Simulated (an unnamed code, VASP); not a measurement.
# As (zigzag As chain) in two plane-wave programs, part 2 of 2

One calculation is typed for both programs; each brings its own data sets. How far apart do they land? Of the first pair: The structure shown is the start of the unnamed-code relaxation below; VASP solves that cell, so the two are compared at the walk's first step.

VASP 6.6.1 and the unnamed code.

So far: The starting structure; the unnamed code: relaxation, PBE; VASP: single point, PBE, start cell, pair 1.

## (3) VASP: single point, PBE, start cell, pair 1 (continued)

Level of this step: PBE, zero-moment start; plane waves and PAW (As) (VASP).

Numbers of over 12 decimals in the logs are rounded to 6 here.

From OUTCAR (step 3):

```text
ion  position               nearest neighbor table
   1  0.441  0.500  0.000-   2 2.26   2 2.26
   2  0.559  0.500  0.500-   1 2.26   1 2.26

  LATTYP: Found a simple orthorhombic cell.
 ALAT       =     3.9926890000
 B/A-ratio  =     1.8784333065
 C/A-ratio  =     2.2541199678

 Subroutine GETGRP returns: Found  8 space group operations
 (whereof  4 operations were pure point group operations)

The static configuration has the point symmetry C_2v.
 The point group associated with its full space group is D_2h.

 Found     11 irreducible k-points:

   k-points           NKPTS =     11   k-points in BZ     NKDIM =     11   number of bands    NBANDS=     12

   dimension x,y,z NGX =    60 NGY =   50 NGZ =   28
   dimension x,y,z NGXF=   120 NGYF=  100 NGZF=   56

   ENCUT  =  400.0 eV  29.40 Ry    5.42 a.u.  14.68 12.23  6.51*2*pi/ulx,y,z

   NELECT =      10.0000    total number of electrons

 k-points in reciprocal lattice and weights: Automatic mesh
   0.00000000  0.00000000  0.00000000       0.048
   0.00000000  0.00000000  0.04761905       0.095
   0.00000000  0.00000000  0.09523810       0.095
   0.00000000  0.00000000  0.14285714       0.095
   0.00000000  0.00000000  0.19047619       0.095
   0.00000000  0.00000000  0.23809524       0.095
   0.00000000  0.00000000  0.28571429       0.095
   0.00000000  0.00000000  0.33333333       0.095
   0.00000000  0.00000000  0.38095238       0.095
   0.00000000  0.00000000  0.42857143       0.095
   0.00000000  0.00000000  0.47619048       0.095

 average (electrostatic) potential at core
       1 -58.0415       2 -58.0415

 E-fermi :  -3.2809

 spin component 1
 k-point     1 :       0.0000    0.0000    0.0000
  band No.  band energies     occupation
      1     -16.6366      1.00000
      2      -9.7496      1.00000
      3      -7.4975      1.00000
      4      -6.0542      1.00000
      5      -3.8436      0.99999
      6      -2.8449      0.00016
      7      -0.8926      0.00000
      8       0.5105      0.00000
      9       1.7346      0.00000
     10       2.0632      0.00000
    ...

 k-point     2 :       0.0000    0.0000    0.0476
  band No.  band energies     occupation
      1     -16.6160      1.00000
      2      -9.8595      1.00000
      3      -7.4870      1.00000
      4      -6.0342      1.00000
      5      -3.6873      0.99970
      6      -2.8729      0.00029
      7      -0.9277      0.00000
      8       0.5014      0.00000
      9       1.6530      0.00000
     10       2.1418      0.00000
    ...

 k-point     3 :       0.0000    0.0000    0.0952
  band No.  band energies     occupation
      1     -16.5543      1.00000
      2     -10.1620      1.00000
      3      -7.4485      1.00000
      4      -5.9744      1.00000
      5      -3.2531      0.36433
      6      -2.9598      0.00162
      7      -1.0350      0.00000
      8       0.4724      0.00000
      9       1.5365      0.00000
    ...

 k-point     4 :       0.0000    0.0000    0.1429
  band No.  band energies     occupation
      1     -16.4514      1.00000
      2     -10.5970      1.00000
      3      -7.3723      1.00000
      4      -5.8750      1.00000
      5      -3.1116      0.03268
      6      -2.6127      0.00000
      7      -1.2174      0.00000
      8       0.4295      0.00000
      9       1.4887      0.00000
    ...

 k-point     5 :       0.0000    0.0000    0.1905
  band No.  band energies     occupation
      1     -16.3076      1.00000
      2     -11.1056      1.00000
      3      -7.2549      1.00000
      4      -5.7365      1.00000
      5      -3.3314      0.73288
      6      -1.8315      0.00000
      7      -1.4738      0.00000
      8       0.4013      0.00000
      9       1.5319      0.00000
     10       2.6183      0.00000
    ...

 k-point     6 :       0.0000    0.0000    0.2381
  band No.  band energies     occupation
      1     -16.1229      1.00000
      2     -11.6460      1.00000
      3      -7.0974      1.00000
      4      -5.5595      1.00000
      5      -3.6142      0.99873
      6      -1.7945      0.00000
      7      -0.9563      0.00000
      8       0.4221      0.00000
      9       1.6539      0.00000
     10       2.8271      0.00000
    ...

  Total        2.0877492      0.1869690      3.1908228      0.0000000      0.0000000      0.0000000
  in kB       12.4113682      1.1115035     18.9689812      0.0000000      0.0000000      0.0000000
  external PRESSURE =      10.8306176 kB  Pullay stress =       0.0000000 kB

  energy-cutoff  :      400.00
  volume of cell :      269.51
      direct lattice vectors                 reciprocal lattice vectors
     9.000000000  0.000000000  0.000000000     0.111111111  0.000000000  0.000000000
     0.000000000  7.500000000  0.000000000     0.000000000  0.133333333  0.000000000
     0.000000000  0.000000000  3.992689000     0.000000000  0.000000000  0.250457774

 POSITION                                       TOTAL-FORCE (eV/Angst)
 -----------------------------------------------------------------------------------
      3.96926      3.75000      0.00000        -1.967518      0.000000      0.000000
      5.03074      3.75000      1.99634         1.967518      0.000000      0.000000
 -----------------------------------------------------------------------------------
    total drift:                                0.000052      0.000000     -0.000072

  FREE ENERGIE OF THE ION-ELECTRON SYSTEM (eV)
  ---------------------------------------------------
  free  energy   TOTEN  =        -7.3814554983 eV

  energy  without entropy=       -7.3641851786  energy(sigma->0) =       -7.37282034

 total charge
# of ion       s       p       d       tot
------------------------------------------
    1        1.287   1.428   0.048   2.763
    2        1.287   1.428   0.048   2.763
--------------------------------------------------
tot          2.575   2.855   0.096   5.526

 magnetization (x)
# of ion       s       p       d       tot
------------------------------------------
    1       -0.000   0.000   0.000   0.000
    2       -0.000   0.000   0.000   0.000
--------------------------------------------------
tot         -0.000   0.000   0.000   0.000

[... 6 further parts left out ...]
```

## (4) Differences

Known differences besides the potentials themselves: the data sets hold 30 valence electrons in the unnamed code (on its default PAW (the set named soft_2) files) and 10 in VASP; the cutoff is 420 eV in the unnamed code and 400 eV in VASP. Total energies have different zeros and are not compared.

Forces (eV/Å; atoms numbered as in POSCAR):

```tsv
atom	unnamed code x, y, z	VASP x, y, z
As1	-1.938, 0.000, 0.000	-1.968, 0.000, 0.000
As2	1.938, 0.000, 0.000	1.968, 0.000, 0.000
```

The forces differ by 17 meV/Å r.m.s., which is 1.5 % of the r.m.s. force of 1.136 eV/Å (both taken over all components). Moments aren't recorded for both runs of this pair, so they may hold unlike magnetic states.

## (5) the unnamed code: relaxation, PBE

This run makes the geometry at which the two programs are then compared. The cell compared in this pair holds 232.84 Å³, against 269.51 Å³ for the pair before.

The structure compared here is the end of the unnamed-code relaxation.

This is the run of step 2 again, met here at its other cell.

## (6) VASP: single point, PBE, cell relaxed in part, pair 2

The same cell, functional, mesh and smearing now go to VASP, with its own data sets.

INCAR reads:

```
SYSTEM = As
PREC = Accurate
ENCUT = 500
EDIFF = 1E-06
NELM = 200
ISMEAR = -1
SIGMA = 0.05
LREAL = .FALSE.
ALGO = Normal
GGA = PE
NBANDS = 12
ISPIN = 2
MAGMOM = 0 0
LORBIT = 11
LWAVE = .FALSE.
LCHARG = .FALSE.
ISIF = 2
LASPH = .TRUE.
GGA_COMPAT = .FALSE.
```

POSCAR reads:

```
As
1.0
    9.0000000000      0.0000000000      0.0000000000
    0.0000000000      7.5000000000      0.0000000000
    0.0000000000      0.0000000000      3.4494955520
As
2
Direct
    0.4108528484      0.5000000000      0.0000000000
    0.5891471516      0.5000000000      0.5000000000
```

KPOINTS reads:

```
Automatic mesh
0
Gamma
1 1 21
0 0 0
```

PAW data sets: As (PBE family, release 64).

Command:

```console
$ mpirun -np 1 vasp_std
```

The log of the run:

```text
[... set-up lines as in an earlier step ...]
 entering main loop
       N       E                     dE             d eps       ncg     rms          rms(c)
DAV:   1     0.544386049043E+02    0.54439E+02   -0.28162E+03   528   0.528E+02
DAV:   2    -0.217386689948E+01   -0.56612E+02   -0.53678E+02   752   0.895E+01
DAV:   3    -0.848775128918E+01   -0.63139E+01   -0.62919E+01   704   0.369E+01
DAV:   4    -0.862070459079E+01   -0.13295E+00   -0.13291E+00   588   0.655E+00
[...]
DAV:  14    -0.847086215589E+01   -0.17755E-04   -0.51495E-06   532   0.134E-02    0.110E-03
DAV:  15    -0.847086534104E+01   -0.31851E-05   -0.99543E-07   560   0.623E-03    0.897E-04
DAV:  16    -0.847086602967E+01   -0.68864E-06   -0.24940E-07   532   0.290E-03
   1 F= -.84708660E+01 E0= -.84700009E+01  d E =-.173028E-02  mag=    -0.0000
```

Hardware: 1 MPI rank of AMD EPYC 7R43 (Zen 3), shared host.

Parts of OUTCAR (step 6):

```text
  Total        0.0514976      0.1710528      0.1209065      0.0000000      0.0000000      0.0000000
  in kB        0.3543548      1.1770131      0.8319570      0.0000000      0.0000000      0.0000000
  external PRESSURE =       0.7877750 kB  Pullay stress =       0.0000000 kB

 POSITION                                       TOTAL-FORCE (eV/Angst)
 -----------------------------------------------------------------------------------
      3.69768      3.75000      0.00000        -0.106107      0.000000      0.000000
      5.30232      3.75000      1.72475         0.106107      0.000000      0.000000
 -----------------------------------------------------------------------------------
    total drift:                               -0.000000     -0.000000      0.000000

  FREE ENERGIE OF THE ION-ELECTRON SYSTEM (eV)
  ---------------------------------------------------
  free  energy   TOTEN  =        -8.4708660297 eV

  energy  without entropy=       -8.4691357525  energy(sigma->0) =       -8.47000089

 magnetization (x)
# of ion       s       p       d       tot
------------------------------------------
    1        0.000  -0.000   0.000   0.000
    2        0.000  -0.000   0.000   0.000
--------------------------------------------------
tot          0.000  -0.000   0.000   0.000

[... 1 part as in an earlier step ...]

[... 2 further parts left out ...]
[key lines of the parts left out:]
E-fermi :  -3.2906
```

## (7) Comparison

What differs besides the data sets and the points named for the pairs above, as far as they apply: the data sets hold 30 valence electrons in the unnamed code (on its default PAW (the set named soft_2) files) and 10 in VASP; the cutoff is 420 eV in the unnamed code and 500 eV in VASP; the unnamed code's pressure holds a Pulay correction, VASP's none. Total energies have different zeros and are not compared.

The two programs side by side:

```tsv
quantity	unnamed code	VASP	difference
pressure (GPa)	0.01	0.08	-0.07
```

Forces (eV/Å; atoms numbered as in POSCAR):

```tsv
atom	unnamed code x, y, z	VASP x, y, z
As1	-0.001, 0.000, 0.000	-0.106, 0.000, 0.000
As2	0.001, 0.000, 0.000	0.106, 0.000, 0.000
```

The forces differ by 61 meV/Å r.m.s., where the r.m.s. force is 0.000 eV/Å in the unnamed code and 0.061 eV/Å in VASP: the atoms lie near their places of rest in the unnamed code, so a percentage would say little (all taken over all components).

## (8) Results

- r.m.s. force difference (single point, PBE, start cell, pair 1): 1.5 % of the r.m.s. force
- r.m.s. force difference (single point, PBE, cell relaxed in part, pair 2): 61 meV/Å

In words: The r.m.s. force difference is 61 meV/Å (single point, PBE, cell relaxed in part, pair 2), beyond the 12 meV/Å picked in this series as the mark of a large difference. The data sets hold unlike numbers of valence electrons (30 in the unnamed code and 10 in VASP), so part of the differences may come from the potentials. What causes the difference of the single point, PBE, cell relaxed in part, pair 2 pair stays open here. How closely two codes agree says nothing of how well the functional describes the real material.

[Lines on the potential files, build, host, timing and source positions are cut from VASP's logs without a mark.]

[Logs are printed without paths, hosts, clocks, repeated set-up lines and the standing remarks that a program may print on its own settings, such as how far it seeks lower states.]

[Hosts, paths, dates, database ids (printed as entryN), source tags and the programs' standing remarks are cut or masked in the printed files.]

[VASP runs that did not converge can be left out without a line of their own.]
